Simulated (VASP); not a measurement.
```xyz
2
Lattice="1.7647 -3.0565 0.0000 1.7647 3.0565 0.0000 0.0000 0.0000 5.6486" Properties=species:S:1:pos:R:3 pbc="T T T"
Tl     1.7647     1.0188     1.4122
Tl     1.7647    -1.0188     4.2365
```

Computed with optB86b-vdW, VASP's PBE PAW potentials (set 64) (plane waves; VASP). Numerical set-up: 520 eV cut-off, 12×12×7 Γ-centred mesh, first-order Methfessel-Paxton smearing of 0.10 eV, potentials Tl_d.

**Question.** The ions and cell shape at fixed volume are relaxed. Predict the relaxed structure.

**Answer.** 
```xyz
2
Lattice="1.7932 -3.1060 0.0000 1.7932 3.1060 0.0000 0.0000 0.0000 5.4702" Properties=species:S:1:pos:R:3 pbc="T T T"
Tl     1.7932     1.0353     1.3675
Tl     1.7932    -1.0353     4.1026
```
Space group P6_3/mmc (194), at a tolerance of 0.03 Å.

**Question.** How much energy does the relaxation gain?

**Answer.** The energy (σ→0) changes by -5.2 meV/atom, in 3 ionic steps.

```
step  E(σ→0) (eV)  max force (eV/Å)  pressure (GPa)  volume (Å³)
----  -----------  ----------------  --------------  -----------
1          1.5564             0.000           -0.93        60.93
2          1.5524             0.000           -0.90        60.93
3          1.5460             0.000           -0.80        60.93
```

The compound is Tl in the hcp structure. This cell is one point of a volume scan, at 1.03 of the reference volume. Symmetry was kept, so distortions that lower it aren't found.
